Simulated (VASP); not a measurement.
```yaml
crystal:
  lattice:
    - [1.86000, -3.22161, 0.00000]
    - [1.86000, 3.22161, 0.00000]
    - [0.00000, 0.00000, 5.70000]
  atoms:
    - { symbol: Mn, position: [0.00000, 0.00000, 0.50000], spin: 3.6 }
    - { symbol: Mn, position: [0.00000, 0.00000, 0.00000], spin: 3.6 }
    - { symbol: As, position: [0.33333, 0.66667, 0.25000] }
    - { symbol: As, position: [0.66667, 0.33333, 0.75000] }
```

The base run (VASP): PBE GGA, plane waves, VASP's PBE PAW potentials (set 64). Run with 400 eV cut-off, 9×9×5 Γ-centred mesh, first-order Methfessel-Paxton smearing of 0.10 eV, potentials Mn_pv As.

The base run took about 40 core-seconds. Costs are core time on shared hosts, one run each; read them as rough ratios.

Pressures at a finite cut-off, here 400 eV, hold a Pulay part, which wasn't tested here.

| setting | cost over the base run | electronic steps | pressure (GPa) |
|---|---|---|---|
| IVDW = 13 | within a factor of 2 | 15 | -8.05 |
| IVDW = 12 | within a factor of 2 | 15 | -8.12 |
| IVDW = 11 | within a factor of 2 | 15 | -7.01 |
| base run | reference | 15 | -4.58 |
| AGGAC = 0.0, GGA = BO, LUSE_VDW = .TRUE., PARAM1 = 0.1833333333, PARAM2 = 0.22 | within a factor of 2 | 15 | -5.25 |
| GGA removed, LMIXTAU = .TRUE., METAGGA = TPSS | about 3 times | 17 | -6.22 |
| GGA removed, LMIXTAU = .TRUE., METAGGA = SCAN | about 3 times | 20 | -0.59 |

Left out are runs that failed, have no time on record or changed the cell.

The compound is MnAs in the NiAs type structure. The cell was not relaxed at this level.
